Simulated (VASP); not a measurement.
# NbN (NbN strained to the junction's net) in VASP: a series of runs

The runs below take NbN (NbN strained to the junction's net) through single point, with PBE.

All numbers are computed with VASP 6.6.1; they aren't measurements. Logs are shortened: lines on timing, memory, paths and dates and some standing lists are left out, and cuts for length are marked.

## Step 1: The cell of the first run

The typed cell holds 4 atoms: a = 3.125 Å, b = 3.125 Å, c = 4.426 Å, α = 90.00°, β = 90.00°, γ = 90.00°.

## Step 2: Single point, PBE

Contents of INCAR:

```
SYSTEM = NbN
PREC = Accurate
ENCUT = 520
EDIFF = 1E-6
ISMEAR = -1
SIGMA = 0.1
LREAL = .FALSE.
LASPH = .TRUE.
NELM = 100
ALGO = Normal
ISIF = 2
LWAVE = .FALSE.
LCHARG = .TRUE.
GGA = PE
LELF = .TRUE.
LVHAR = .TRUE.
NBANDS = 26
```

Contents of KPOINTS:

```
regular mesh
0
G
  12 12 7
  0 0 0
```

Contents of POSCAR:

```
NbN
1.0
    3.1250000000      0.0000000000      0.0000000000
    0.0000000000      3.1250000000      0.0000000000
    0.0000000000      0.0000000000      4.4257171554
N Nb
2 2
Direct
    0.0000000000      0.0000000000      0.0000000000
    0.5000000000      0.5000000000      0.5000000000
    0.5000000000      0.5000000000      0.0000000000
    0.0000000000      0.0000000000      0.5000000000
```

Potentials or basis: VASP PAW PBE potentials, release 64 (N, Nb_sv).

The run is started by

```bash
$ cat potpaw_PBE.64/N/POTCAR potpaw_PBE.64/Nb_sv/POTCAR > POTCAR
$ mpirun -np 1 vasp_std > vasp.out
```

OUTCAR:

```text
SYSTEM = NbN
   PREC = Accurate
   ENCUT = 520
   EDIFF = 1E-6
   ISMEAR = -1
   LREAL = .FALSE.
   LASPH = .TRUE.
   NELM = 100
   ISIF = 2
   GGA = PE

 ion  position               nearest neighbor table
   1  0.000  0.000  0.000-   3 2.21   3 2.21   3 2.21   3 2.21   4 2.21   4 2.21
   2  0.500  0.500  0.500-   4 2.21   4 2.21   4 2.21   4 2.21   3 2.21   3 2.21
   3  0.500  0.500  0.000-   1 2.21   1 2.21   1 2.21   1 2.21   2 2.21   2 2.21
   4  0.000  0.000  0.500-   2 2.21   2 2.21   2 2.21   2 2.21   1 2.21   1 2.21

  LATTYP: Found a simple tetragonal cell.
 ALAT       =     3.1250000000
 C/A-ratio  =     1.4162294897

  Lattice vectors:

 A1 = (   3.1250000000,   0.0000000000,   0.0000000000)
 A2 = (   0.0000000000,   3.1250000000,   0.0000000000)
 A3 = (   0.0000000000,   0.0000000000,   4.4257171554)

Analysis of symmetry for initial positions (statically):
=====================================================================
 Subroutine PRICEL returns following result:

  LATTYP: Found a body centered tetragonal cell.
 ALAT       =     3.1250000000
 C/A-ratio  =     1.4162294897

  Lattice vectors:

 A1 = (   1.5625000000,  -1.5625000000,  -2.2128585777)
 A2 = (  -1.5625000000,   1.5625000000,  -2.2128585777)
 A3 = (   1.5625000000,   1.5625000000,   2.2128585777)

   2 primitive cells build up your supercell.

 Routine SETGRP: Setting up the symmetry group for a
 simple tetragonal supercell.

 Subroutine GETGRP returns: Found 16 space group operations
 (whereof 16 operations were pure point group operations)
 out of a pool of 16 trial point group operations.

The static configuration has the point symmetry D_4h.

Analysis of symmetry for dynamics (positions and initial velocities):
=====================================================================
 Subroutine PRICEL returns following result:

  LATTYP: Found a body centered tetragonal cell.
 ALAT       =     3.1250000000
 C/A-ratio  =     1.4162294897

  Lattice vectors:

 A1 = (   1.5625000000,  -1.5625000000,  -2.2128585777)
 A2 = (  -1.5625000000,   1.5625000000,  -2.2128585777)
 A3 = (   1.5625000000,   1.5625000000,   2.2128585777)

   2 primitive cells build up your supercell.

 Routine SETGRP: Setting up the symmetry group for a
 simple tetragonal supercell.

 Subroutine GETGRP returns: Found 16 space group operations
 (whereof 16 operations were pure point group operations)
 out of a pool of 16 trial point group operations.

The dynamic configuration has the point symmetry D_4h.

 Subroutine INISYM returns: Found 16 space group operations
 (whereof 16 operations are pure point group operations),
 and found     2 'primitive' translations

----------------------------------------------------------------------------------------

                                     Primitive cell

  volume of cell :      21.6099

  direct lattice vectors                    reciprocal lattice vectors
     1.562500000 -1.562500000 -2.212858578     0.320000000  0.000000000 -0.225952081
    -1.562500000  1.562500000 -2.212858578     0.000000000  0.320000000 -0.225952081
     1.562500000  1.562500000  2.212858578     0.320000000  0.320000000  0.000000000

  length of vectors
     3.127228099  3.127228099  3.127228099     0.391732489  0.391732489  0.452548340

  position of ions in fractional coordinates (direct lattice)
     0.000000000  0.000000000  0.000000000
     0.500000000  0.500000000  0.000000000

  ion indices of the primitive-cell ions
   primitive index   ion index
                 1           1
                 2           4

----------------------------------------------------------------------------------------

 KPOINTS: regular mesh

Automatic generation of k-mesh.
 Grid dimensions read from file:
 generate k-points for:   12   12    7

 Generating k-lattice:

  Cartesian coordinates                     Fractional coordinates (reciprocal lattice)
     0.026666667  0.000000000  0.000000000     0.083333333  0.000000000  0.000000000
     0.000000000  0.026666667  0.000000000     0.000000000  0.083333333  0.000000000
     0.000000000  0.000000000  0.032278869     0.000000000  0.000000000  0.142857143

  Length of vectors
     0.026666667  0.026666667  0.032278869

  Shift w.r.t. Gamma in fractional coordinates (k-lattice)
     0.000000000  0.000000000  0.000000000

 Subroutine IBZKPT returns following result:
 ===========================================

 Found    112 irreducible k-points:

 Following reciprocal coordinates:
            Coordinates               Weight
  0.000000  0.000000  0.000000      1.000000
  0.083333  0.000000  0.000000      4.000000
  0.166667  0.000000  0.000000      4.000000
  0.250000  0.000000  0.000000      4.000000
  0.333333  0.000000  0.000000      4.000000
  0.416667  0.000000  0.000000      4.000000
[... 16 lines left out ...]
  0.333333  0.333333  0.000000      4.000000
  0.416667  0.333333  0.000000      8.000000
 [... further k-points ...]
   k-points           NKPTS =    112   k-points in BZ     NKDIM =    112   number of bands    NBANDS=     26
   number of dos      NEDOS =    301   number of ions     NIONS =      4
   total plane-waves  NPLWV =  20736
   dimension x,y,z NGX =    24 NGY =   24 NGZ =   36
   dimension x,y,z NGXF=    48 NGYF=   48 NGZF=   72
   ions per type =               2   2
   NGX,Y,Z   is equivalent  to a cutoff of  12.77, 12.77, 13.52 a.u.
   NGXF,Y,Z  is equivalent  to a cutoff of  25.54, 25.54, 27.05 a.u.
 SYSTEM =  NbN
   PREC   = accura    normal or accurate (medium, high low for compatibility)
   ISTART =      0    job   : 0-new  1-cont  2-samecut
   ICHARG =      2    charge: 1-file 2-atom 10-const
   ISPIN  =      1    spin polarized calculation?
   LNONCOLLINEAR =      F non collinear calculations
   LSORBIT =      F    spin-orbit coupling
   LASPH  =      T    aspherical Exc in radial PAW
   ENCUT  =  520.0 eV  38.22 Ry    6.18 a.u.   5.81  5.81  8.23*2*pi/ulx,y,z
   NELM   =    100;   NELMIN=  2; NELMDL= -5     # of ELM steps
   EDIFF  = 0.1E-05   stopping-criterion for ELM
   LREAL  =      F    real-space projection
   EDIFFG = 0.1E-04   stopping-criterion for IOM
   NSW    =      0    number of steps for IOM
   IBRION =     -1    ionic relax: 0-MD 1-quasi-New 2-CG
   NFREE  =      0    steps in history (QN), initial steepest desc. (CG)
   ISIF   =      2    stress and relaxation
   ISYM   =      2    0-nonsym 1-usesym 2-fastsym
   POTIM  = 0.5000    time-step for ionic-motion
   TEBEG  =    0.0;   TEEND  =   0.0 temperature during run
   PSTRESS=    0.0 pullay stress
   NELECT =      36.0000    total number of electrons
   NUPDOWN=      -1.0000    fix difference up-down
   EMIN   =  10.00;   EMAX   =-10.00  energy-range for DOS
   EFERMI =   0.00;   METHOD = LEGACY
   ISMEAR =    -1;   SIGMA  =   0.10  broadening in eV -4-tet -1-fermi 0-gaus
   EFERMI_NEDOS =   21; number of points for ismear=-14 and -15
   IALGO  =     38    algorithm
   IMIX   =      4    mixing-type and parameters
     AMIX     =   0.40;   BMIX     =  1.00
     AMIX_MAG =   1.60;   BMIX_MAG =  1.00
  volume/ion in A,a.u.               =      10.80        72.92
  Fermi-wavevector in a.u.,A,eV,Ry     =   1.540332  2.910806 32.281505  2.372624
  Thomas-Fermi vector in A             =   2.646434
   LORBIT       =      0    0 simple, 1 ext, 2 COOP (PROOUT), +10 PAW based schemes
   GGA     = PE    functional components
   LHFCALC =     F    Hartree Fock is set to
   AEXX    =    0.0000 exact exchange contribution
   IVDW    =     0    specifies the selected vdW correction
   LEPSILON=     F    determine dielectric tensor
   LRPA    =     F    only Hartree local field effects (RPA)
 non-spin polarized calculation
  energy-cutoff  :      520.00
  volume of cell :       43.22
 maximum number of plane-waves:      1184
 NGX is ok and might be reduce to    24
   NGX = 11   NGY = 11   NGZ = 17

 number of electron      35.9999998 magnetization

 Free energy of the ion-electron system (eV)
  ---------------------------------------------------
  ext. energy  EPLUGINS =         0.00000000
  ---------------------------------------------------
  free energy    TOTEN  =       -41.10942854 eV

  energy without entropy =      -41.04712079  energy(sigma->0) =      -41.07827467

 E-fermi :  13.6670     XC(G=0): -13.2722

 val. band max:       13.6669189059   @ k =   0.1667   0.1667   0.1429
 cond. band min:      13.6769128564   @ k =   0.2500   0.2500   0.1429
 fundamental gap:      0.0099939505
 Fermi energy:        13.6670071708

 k-point     1 :       0.0000    0.0000    0.0000
  band No.  band energies     occupation
      1     -42.7277      2.00000
      2     -42.5636      2.00000
      3     -19.2127      2.00000
      4     -18.7134      2.00000
      5     -18.7134      2.00000
      6     -18.3986      2.00000
[... 18 lines left out ...]
     25      16.4001      0.00000
     26      16.7429      0.00000

 k-point     2 :       0.0833    0.0000    0.0000
  band No.  band energies     occupation
      1     -42.7222      2.00000
      2     -42.5636      2.00000
      3     -19.1964      2.00000
      4     -18.7457      2.00000
      5     -18.7036      2.00000
      6     -18.4428      2.00000
[... 18 lines left out ...]
     25      16.3285      0.00000
     26      17.0315      0.00000

 k-point     3 :       0.1667    0.0000    0.0000
  band No.  band energies     occupation
      1     -42.7064      2.00000
      2     -42.5640      2.00000
      3     -19.1488      2.00000
      4     -18.8316      2.00000
      5     -18.6756      2.00000
      6     -18.5638      2.00000
[... 18 lines left out ...]
     25      16.7242      0.00000
     26      17.7298      0.00000

 k-point     4 :       0.2500    0.0000    0.0000
  band No.  band energies     occupation
      1     -42.6830      2.00000
      2     -42.5665      2.00000
      3     -19.0744      2.00000
      4     -18.9432      2.00000
      5     -18.7285      2.00000
      6     -18.6335      2.00000
[... 18 lines left out ...]
     25      17.6109      0.00000
     26      18.0134      0.00000

 k-point     5 :       0.3333    0.0000    0.0000
  band No.  band energies     occupation
      1     -42.6555      2.00000
      2     -42.5729      2.00000
      3     -19.0451      2.00000
      4     -18.9801      2.00000
      5     -18.8959      2.00000
      6     -18.5835      2.00000
[... 18 lines left out ...]
     25      18.5201      0.00000
     26      19.3839      0.00000

 k-point     6 :       0.4167    0.0000    0.0000
  band No.  band energies     occupation
      1     -42.6279      2.00000
      2     -42.5851      2.00000
      3     -19.1053      2.00000
      4     -19.0290      2.00000
      5     -18.8741      2.00000
      6     -18.6619      2.00000
[... 427 lines left out ...]
 k-point    21 :       0.4167    0.2500    0.0000
  band No.  band energies     occupation
      1     -42.6013      2.00000
      2     -42.5709      2.00000
      3     -19.1056      2.00000
      4     -19.0654      2.00000
      5     -18.8184      2.00000
      6     -18.6895      2.00000
[... 18 lines left out ...]
     25      17.7522      0.00000
     26      18.4848      0.00000

 k-point    22 :       0.5000    0.2500    0.0000
  band No.  band energies     occupation
      1     -42.5833      2.00000
      2     -42.5833      2.00000
      3     -19.1154      2.00000
      4     -19.1154      2.00000
      5     -18.7400      2.00000
      6     -18.7400      2.00000
[... 18 lines left out ...]
     25      18.3449      0.00000
     26      18.3449      0.00000

 k-point    23 :       0.3333    0.3333    0.0000
  band No.  band energies     occupation
      1     -42.6042      2.00000
      2     -42.5627      2.00000
      3     -19.0913      2.00000
      4     -19.0436      2.00000
      5     -18.8423      2.00000
      6     -18.7451      2.00000
[... 18 lines left out ...]
     25      17.2690      0.00000
     26      18.0038      0.00000

 k-point    24 :       0.4167    0.3333    0.0000
  band No.  band energies     occupation
      1     -42.5866      2.00000
      2     -42.5651      2.00000
      3     -19.1400      2.00000
      4     -19.1164      2.00000
      5     -18.7839      2.00000
      6     -18.7247      2.00000
[... 18 lines left out ...]
     25      17.5952      0.00000
     26      17.9568      0.00000

 [... further k-points ...]
[... 5 lines left out ...]
  --------------------------------------------------------------------------------------
  -------------------------------------------------------------------------------------
  Total       -0.1193386     -0.1193386     -0.1471993      0.0000000     -0.0000000      0.0000000
  in kB       -4.4239239     -4.4239239     -5.4567307      0.0000000     -0.0000000      0.0000000
  external PRESSURE =      -4.7681928 kB  Pullay stress =       0.0000000 kB

 VOLUME and BASIS-vectors are now :
 -----------------------------------------------------------------------------
  energy-cutoff  :      520.00
  volume of cell :       43.22
      direct lattice vectors                 reciprocal lattice vectors
     3.125000000  0.000000000  0.000000000     0.320000000  0.000000000  0.000000000
     0.000000000  3.125000000  0.000000000     0.000000000  0.320000000  0.000000000
     0.000000000  0.000000000  4.425717155     0.000000000  0.000000000  0.225952081

 POSITION                                       TOTAL-FORCE (eV/Angst)
 -----------------------------------------------------------------------------------
      0.00000      0.00000      0.00000        -0.000000     -0.000000      0.000000
      1.56250      1.56250      2.21286         0.000000      0.000000      0.000000
      1.56250      1.56250      0.00000        -0.000000     -0.000000     -0.000000
      0.00000      0.00000      2.21286        -0.000000     -0.000000      0.000000
 -----------------------------------------------------------------------------------
    total drift:                                0.000000     -0.000000     -0.000000

  FREE ENERGIE OF THE ION-ELECTRON SYSTEM (eV)
  ---------------------------------------------------
  free  energy   TOTEN  =       -41.1094285405 eV

  energy  without entropy=      -41.0471207914  energy(sigma->0) =      -41.07827467
```

Run time: 2.7 min. Hardware: 1 thread of Intel Xeon 8259CL, shared host; peak memory 0.23 GiB.

What came out:

```
Free energy            : -41.1094 eV
Pressure               : -0.5 GPa
Band gap on the k mesh : zero (band 18 reaches 15.05 eV, above the bottom of band 19 at 11.74 eV)
```

Stress tensor (GPa, compression positive):
```
-0.44  0.00  0.00
 0.00 -0.44  0.00
 0.00  0.00 -0.55
```

## Step 3: Single point, PBE

Contents of INCAR:

```
  ALGO = Normal
  EDIFF = 1E-6
  ENCUT = 520
  GGA = PE
  ISIF = 2
  ISMEAR = -1
  LASPH = T
  LCHARG = F
  LREAL = F
  LWAVE = F
  NBANDS = 26
  NELM = 60
  PREC = Accurate
  SIGMA = 0.1
```

Contents of KPOINTS:

```
k-points
0
Gamma
  12 12 7
```

Changes to POSCAR since step 2:

```diff
@@ -4,3 +4,3 @@
     0.0000000000      3.1250000000      0.0000000000
-    0.0000000000      0.0000000000      4.4257171554
+    0.0000000000      0.0000000000      4.4204078323
 N Nb
```

Potentials or basis: VASP PAW PBE potentials, release 64 (N, Nb_sv).

The run is started by

```bash
$ cat potpaw_PBE.64/N/POTCAR potpaw_PBE.64/Nb_sv/POTCAR > POTCAR
$ mpirun -np 1 vasp_std > vasp.out
```

Run time: 2.6 min. Hardware: 1 thread of Intel Xeon 8259CL, shared host; peak memory 0.23 GiB.

It converged, with:

| Quantity | Value |
| --- | --- |
| Free energy | -41.1094 eV |
| Pressure | -0.1 GPa |
| Band gap on the k mesh | zero (band 18 reaches 15.07 eV, above the bottom of band 19 at 11.75 eV) |

Levels at points of the mesh, in eV from the Fermi level:
```
           k point  band 14  band 15  band 16  band 17  band 18  band 19  band 20  band 21  band 22  band 23
(0.00, 0.00, 0.00)    -3.94    -3.26    -3.26    -3.26    -1.94    -1.94    -1.94    -0.12    -0.11     1.58
(0.50, 0.00, 0.00)    -6.58    -5.87    -5.87     0.22     0.22     0.73     0.73     1.42     1.42     2.85
(0.50, 0.50, 0.00)    -4.91    -3.94    -3.94    -3.94    -3.94     1.58     1.58     2.74     2.74     2.74
```
